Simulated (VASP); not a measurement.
All values below come from PBE GGA, VASP's PBE PAW potentials (set 64) (plane waves; VASP).

VASP ran on this input.

File POSCAR:
```
La2O3
1.0
  1.8924615139  -3.2778328411   0.0000000000
  1.8924615139   3.2778328411   0.0000000000
  0.0000000000   0.0000000000   5.1908684070
La O
2 3
direct
  0.3333330000   0.6666670000   0.2263698451
  0.6666670000   0.3333330000   0.7736301549
  1.0000000000   1.0000000000   1.0000000000
  0.3333330000   0.6666670000   0.6614756239
  0.6666670000   0.3333330000   0.3385243761
```

KPOINTS:
```
Automatic mesh
0
Gamma
7 7 5
0 0 0
```

INCAR:
```
SYSTEM  =  La2O3
PREC  =  Accurate; ENCUT  =  620; LREAL  =  F
LASPH  =  T
EDIFF  =  1E-6; NELM  =  100; ALGO  =  Normal
LMAXMIX  =  6
ISMEAR  =  0; SIGMA  =  0.05
GGA  =  PE
IBRION  =  2; NSW  =  40; ISIF  =  3
EDIFFG  =  -0.02; PSTRESS  =  450
LWAVE  =  F; LCHARG  =  F
```

POTCAR, in this order: La O (PBE.64 set). Program: vasp_std.

### Question
Estimate the energy per atom (σ→0), without the pressure–volume term.

### Answer

```
Quantity                        Value
---------------------  --------------
energy per atom (σ→0)  -7.941 eV/atom
```

OSZICAR:
```
...
DAV:  10    -0.397050691298E+02   -0.15792E-02   -0.15247E-02  2648   0.113E+00    0.128E-01
DAV:  11    -0.397056271279E+02   -0.55800E-03   -0.32810E-03  2888   0.537E-01    0.872E-02
DAV:  12    -0.397056202528E+02    0.68751E-05   -0.93158E-04  2616   0.231E-01    0.328E-02
DAV:  13    -0.397056811487E+02   -0.60896E-04   -0.36752E-04  2600   0.143E-01    0.215E-02
DAV:  14    -0.397056808743E+02    0.27442E-06   -0.53897E-05  2776   0.772E-02    0.801E-03
DAV:  15    -0.397056815495E+02   -0.67522E-06   -0.15298E-05  2288   0.289E-02    0.237E-03
DAV:  16    -0.397056815219E+02    0.27610E-07   -0.12168E-06  1536   0.147E-02
   1 F= -.21617879E+02 E0= -.21617879E+02  d E =-.216179E+02
```

The compound is La2O3 in the a-type structure. It was relaxed first under an external pressure of 45 GPa. With PSTRESS set, F and E0 in the last line of OSZICAR include the pressure–volume term; the energy in the table doesn't.
